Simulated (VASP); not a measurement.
Level of theory: vdW-DF-cx, VASP's PBE PAW potentials (set 64) (plane waves; VASP 6.6.1).

VASP input:

**INCAR**
```
SYSTEM=K
PREC=Accurate; ENCUT=520; LREAL=.FALSE.
LASPH=.TRUE.
EDIFF=1E-7; NELM=100; ALGO=Normal
ISMEAR=1; SIGMA=0.1
GGA=CX; LUSE_VDW=.TRUE.; AGGAC=0.0
ISIF=2
LWAVE=.FALSE.; LCHARG=.FALSE.
```

KPOINTS:
```
K-points
0
G
10 10 10
0 0 0
```

POSCAR:
```
K
1.0
 -2.6400000000   2.6400000000   2.6400000000
  2.6400000000  -2.6400000000   2.6400000000
  2.6400000000   2.6400000000  -2.6400000000
K
1
Direct
  0.0000000000   0.0000000000   0.0000000000
```

POTCAR, in this order: K_sv (PBE.64 set). Program: vasp_std.

The run wrote:

**OUTCAR**
```
 ion  position               nearest neighbor table
   1  0.000  0.000  0.000-
  LATTYP: Found a body centered cubic cell.
 ALAT       =     5.2800000000
 Subroutine PRICEL returns:
 Original cell was already a primitive cell.
 Subroutine GETGRP returns: Found 48 space group operations
The static configuration has the point symmetry O_h .
The dynamic configuration has the point symmetry O_h .
 Subroutine INISYM returns: Found 48 space group operations
 Subroutine IBZKPT returns following result:
 Found     47 irreducible k-points:

 Following reciprocal coordinates:
            Coordinates               Weight
  0.000000  0.000000  0.000000      1.000000
  0.100000  0.000000  0.000000     12.000000
  0.200000  0.000000  0.000000     12.000000
  0.300000  0.000000  0.000000     12.000000
  0.400000  0.000000  0.000000     12.000000
  0.500000  0.000000  0.000000      6.000000
  0.100000  0.100000  0.000000     24.000000
  0.200000  0.100000 -0.000000     48.000000
  0.300000  0.100000 -0.000000     48.000000
  0.400000  0.100000 -0.000000     48.000000
...
```

File OSZICAR:
```
       N       E                     dE             d eps       ncg     rms          rms(c)
DAV:   1     0.526233626837E+02    0.52623E+02   -0.35806E+03   752   0.856E+02
DAV:   2     0.266855856490E+01   -0.49955E+02   -0.49437E+02   768   0.219E+02
DAV:   3     0.123860733358E+01   -0.14300E+01   -0.14235E+01  1240   0.358E+01
DAV:   4     0.120556508259E+01   -0.33042E-01   -0.33037E-01  1184   0.374E+00
DAV:   5     0.120537089941E+01   -0.19418E-03   -0.19411E-03  1296   0.232E-01    0.211E+00
DAV:   6     0.120268341989E+01   -0.26875E-02   -0.29232E-03  1096   0.368E-01    0.130E+00
DAV:   7     0.119923841408E+01   -0.34450E-02   -0.80320E-03   976   0.611E-01    0.668E-02
DAV:   8     0.119890969460E+01   -0.32872E-03   -0.34208E-04  1200   0.205E-01    0.242E-02
DAV:   9     0.119879266526E+01   -0.11703E-03   -0.21488E-04   952   0.956E-02    0.107E-02
DAV:  10     0.119879166684E+01   -0.99842E-06   -0.77800E-06  1304   0.225E-02    0.298E-03
DAV:  11     0.119879149401E+01   -0.17283E-06   -0.36753E-07  1000   0.515E-03    0.102E-03
DAV:  12     0.119879161532E+01    0.12131E-06   -0.17264E-07  1128   0.266E-03    0.279E-04
DAV:  13     0.119879156439E+01   -0.50927E-07   -0.54713E-09   640   0.503E-04
   1 F= 0.11987916E+01 E0= 0.11991490E+01  d E =-.107244E-02
```

### OUTCAR
```
------------------------ aborting loop because EDIFF is reached ----------------------------------------
  FORCE on cell =-STRESS in cart. coord.  units (eV):
  Direction    XX          YY          ZZ          XY          YZ          ZX
  --------------------------------------------------------------------------------------
  Total        0.0138876      0.0138876      0.0138876      0.0000000     -0.0000000      0.0000000
  in kB        0.3023199      0.3023199      0.3023199      0.0000000     -0.0000000      0.0000000
  external PRESSURE =       0.3023199 kB  Pullay stress =       0.0000000 kB
  volume of cell :       73.60
      direct lattice vectors                 reciprocal lattice vectors
    -2.640000000  2.640000000  2.640000000     0.000000000  0.189393939  0.189393939
     2.640000000 -2.640000000  2.640000000     0.189393939  0.000000000  0.189393939
     2.640000000  2.640000000 -2.640000000     0.189393939  0.189393939  0.000000000
 POSITION                                       TOTAL-FORCE (eV/Angst)
 -----------------------------------------------------------------------------------
      0.00000      0.00000      0.00000         0.000000     -0.000000      0.000000
 -----------------------------------------------------------------------------------
    total drift:                               -0.000000     -0.000000      0.000000
  FREE ENERGIE OF THE ION-ELECTRON SYSTEM (eV)
  ---------------------------------------------------
  free  energy   TOTEN  =         1.1987915644 eV

  energy  without entropy=        1.1998639995  energy(sigma->0) =        1.19914904
```
(Selected blocks of OUTCAR.)

### OUTCAR
```
 val. band max:       -0.0950315383   @ k =   0.3000   0.2000   0.0000

 cond. band min:      -0.0023814736   @ k =  -0.4000   0.4000   0.2000


 Fermi energy:        -0.0899709418

 k-point     1 :       0.0000    0.0000    0.0000
  band No.  band energies     occupation
      1     -32.1528      2.00000
      2     -15.6669      2.00000
      3     -15.6669      2.00000
      4     -15.6669      2.00000
      5      -2.2324      2.00000
      6       4.2585      0.00000
      7       4.2585      0.00000
      8       4.2585      0.00000

 k-point     2 :       0.1000    0.0000    0.0000
  band No.  band energies     occupation
      1     -32.1524      2.00000
      2     -15.6734      2.00000
      3     -15.6691      2.00000
      4     -15.6669      2.00000
      5      -2.1087      2.00000
      6       4.0485      0.00000
      7       4.0943      0.00000
      8       4.3572      0.00000

 k-point     3 :       0.2000    0.0000    0.0000
  band No.  band energies     occupation
      1     -32.1514      2.00000
      2     -15.6901      2.00000
      3     -15.6747      2.00000
      4     -15.6669      2.00000
      5      -1.7457      2.00000
      6       3.3125      0.00000
      7       3.7458      0.00000
      8       4.6492      0.00000

 k-point     4 :       0.3000    0.0000    0.0000
  band No.  band energies     occupation
      1     -32.1501      2.00000
      2     -15.7106      2.00000
      3     -15.6816      2.00000
      4     -15.6669      2.00000
      5      -1.1664      2.00000
      6       2.3850      0.00000
      7       3.4100      0.00000
      8       5.0080      0.00000

 k-point     5 :       0.4000    0.0000    0.0000
  band No.  band energies     occupation
      1     -32.1491      2.00000
      2     -15.7271      2.00000
      3     -15.6872      2.00000
      4     -15.6669      2.00000
      5      -0.4104      2.00006
      6       1.4304     -0.00000
      7       3.1839      0.00000
...
```

The compound is K in the bcc structure. The cell was not relaxed at this level.
